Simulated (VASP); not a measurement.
Input for VASP

### KPOINTS
```
Automatic mesh
0
Gamma
9 9 7
0 0 0
```

**INCAR**
```
SYSTEM = AlB2
PREC = Accurate
ENCUT = 520
EDIFF = 1E-6
NELM = 100
ALGO = Normal
LREAL = .FALSE.
LASPH = .TRUE.
ISMEAR = 1
SIGMA = 0.1
GGA = PE
LWAVE = .FALSE.
LCHARG = .FALSE.
ISIF = 2
LSORBIT = .TRUE.
MAGMOM = 0 0 0 0 0 0 0 0 0
GGA_COMPAT = .FALSE.
```

File POSCAR:
```
AlB2
1
    1.5050000000    -2.6067360000     0.0000000000
    1.5050000000     2.6067360000     0.0000000000
    0.0000000000     0.0000000000     3.2600000000
Al B
1 2
Direct
  0.0000000000   0.0000000000   0.0000000000
  0.3333330000   0.6666670000   0.5000000000
  0.6666670000   0.3333330000   0.5000000000
```

POTCAR, in this order: Al B (PBE.64 set). Program: vasp_std.

What happens when VASP runs on this input?

There is a fault: LSORBIT needs the non-collinear program vasp_ncl. VASP stops with an error: ERROR: Noncollinear calculations require that VASP is compiled without the flag -DNGXhalf and-DNGZhalf. You probably tried to run a noncollinear calculation (LNONCOLLINEAR=T) with the executable vasp_std. Use vasp_ncl instead! ----> I REFUSE TO CONTINUE WITH THIS SICK JOB ... BYE!!! <----

standard output:
```
 POSCAR found type information on POSCAR AlB
 POSCAR found :  2 types and       3 ions
 Reading from existing POTCAR

 -----------------------------------------------------------------------------
|                                                                             |
|     EEEEEEE  RRRRRR   RRRRRR   OOOOOOO  RRRRRR      ###     ###     ###     |
|     E        R     R  R     R  O     O  R     R     ###     ###     ###     |
|     E        R     R  R     R  O     O  R     R     ###     ###     ###     |
|     EEEEE    RRRRRR   RRRRRR   O     O  RRRRRR       #       #       #      |
|     E        R   R    R   R    O     O  R   R                               |
|     E        R    R   R    R   O     O  R    R      ###     ###     ###     |
|     EEEEEEE  R     R  R     R  OOOOOOO  R     R     ###     ###     ###     |
|                                                                             |
|     ERROR: Noncollinear calculations require that VASP is compiled          |
|     without the flag -DNGXhalf and-DNGZhalf.                                |
|     You probably tried to run a noncollinear calculation                    |
|     (LNONCOLLINEAR=T) with the executable vasp_std. Use vasp_ncl            |
|     instead!                                                                |
|                                                                             |
|       ---->  I REFUSE TO CONTINUE WITH THIS SICK JOB ... BYE!!! <----       |
|                                                                             |
 -----------------------------------------------------------------------------
```

To mend it, run vasp_ncl.

The mended run (PBE GGA with spin-orbit coupling, plane waves, VASP's PBE PAW potentials (set 64)) converges, and its OSZICAR ends with
```
   1 F= -.17263625E+02 E0= -.17263376E+02  d E =-.747427E-03  mag=    -0.0000     0.0000     0.0000
```

The compound is AlB2 in the AlB2 type structure. The cell was not relaxed at this level.
